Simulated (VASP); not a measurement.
Computed with PBEsol GGA, VASP's PBE PAW potentials (set 64) (plane waves; VASP).

A VASP calculation is set up with these files.

### KPOINTS
```
Regular mesh
0
gamma
 6 6 9
```

**POSCAR**
```
RuO2
1
    4.4695091035     0.0000000000     0.0000000000
    0.0000000000     4.4695091035     0.0000000000
    0.0000000000     0.0000000000     3.0914000438
Ru O
2 4
Direct
  0.0000000000   0.0000000000   0.0000000000
  0.5000000000   0.5000000000   0.5000000000
  0.3061413838   0.3061413838   0.0000000000
  0.8061413838   0.1938586162   0.5000000000
  0.1938586162   0.8061413838   0.5000000000
  0.6938586162   0.6938586162   0.0000000000
```

**INCAR**
```
SYSTEM = RuO2
PREC = Accurate
ENCUT = 520
EDIFF = 1E-6
NELM = 100
ALGO = Normal
LREAL = .FALSE.
LASPH = .TRUE.
ISMEAR = 1
SIGMA = 0.1
GGA = PS
LMAXMIX = 4
LWAVE = .FALSE.
LCHARG = .FALSE.
IBRION = 2
ISIF = 3
NSW = 60
EDIFFG = -0.02
```

POTCAR, in this order: Ru_pv O (PBE.64 set). Program: vasp_std.

### Question
Predict the energy per atom (σ→0) and band gap (on the k-mesh).

### Answer

```json
{
 "energy per atom (σ→0)": "-7.969 eV/atom",
 "band gap (on the k-mesh)": "none (metal, semimetal or under 0.01 eV)"
}
```

File OSZICAR:
```
...
   2 F= -.47817078E+02 E0= -.47816695E+02  d E =-.251018E-03
       N       E                     dE             d eps       ncg     rms          rms(c)
DAV:   1    -0.478172195539E+02   -0.14124E-03   -0.65603E-03  3114   0.596E-01    0.903E-02
DAV:   2    -0.478171201658E+02    0.99388E-04   -0.30230E-04  3520   0.138E-01    0.396E-02
DAV:   3    -0.478171012548E+02    0.18911E-04   -0.57242E-05  3911   0.527E-02    0.201E-02
DAV:   4    -0.478170978530E+02    0.34018E-05   -0.12140E-05  3619   0.309E-02    0.125E-02
DAV:   5    -0.478170971862E+02    0.66678E-06   -0.13618E-06  1852   0.910E-03
   3 F= -.47817097E+02 E0= -.47816710E+02  d E =-.270150E-03
```

The compound is RuO2 in the rutile structure. This run relaxes it. Symmetry was kept, so distortions that lower it aren't found. The start is the result of an earlier pass.
